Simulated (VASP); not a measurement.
Crystal: TlAgTe2.

```
Ag Te Tl
1.0
     4.66575    0.00000    0.00000
     0.00000    4.66575    0.00000
     0.00000    0.00000    6.49008
Ag Te Tl
1 2 1
Direct
  0.00000 0.00000 0.00000
  0.00000 0.50000 0.23164
  0.50000 0.00000 0.76836
  0.50000 0.50000 0.50000
```

The cell was built by a generator and needn't be a form met in nature.

Base run:

| Property | Result |
| --- | --- |
| Program | VASP 6.6.1 |
| Functional | PBE |
| Potentials or basis | VASP PAW PBE potentials, release 64 (Ag, Te, Tl_d) |
| Cutoff | 520 eV |
| k mesh | 4 × 4 × 4 |
| Occupations | fermi-dirac, width 0.02 eV |
| Spin | no spin polarisation |

Its results: band gap on the k mesh none (metal or under the smearing width); pressure 1.1 GPa; largest force 0.123 eV/Å.

Question: The run is repeated on the same cell with these changes: functional from PBE to r2SCAN. What comes out?

Answer: Band gap on the k mesh none (metal or under the smearing width); pressure 0.0 GPa; largest force 0.028 eV/Å.

Caveats: the PAW data sets were made with another functional, which shifts forces and pressure a little (some runs).

Not every run made on this cell is shown here.

Wall time of the runs with 4 atoms in the input: PBE single point, 46 s; r2SCAN single point, 2.7 min. They ran on one MPI rank of Intel Xeon Platinum 8259CL (Skylake/Cascade Lake). Launch command: `mpirun -np 1 vasp_std > vasp.out`. Each time covers all that its run computed. The hosts were shared with other jobs, which can slow a run.
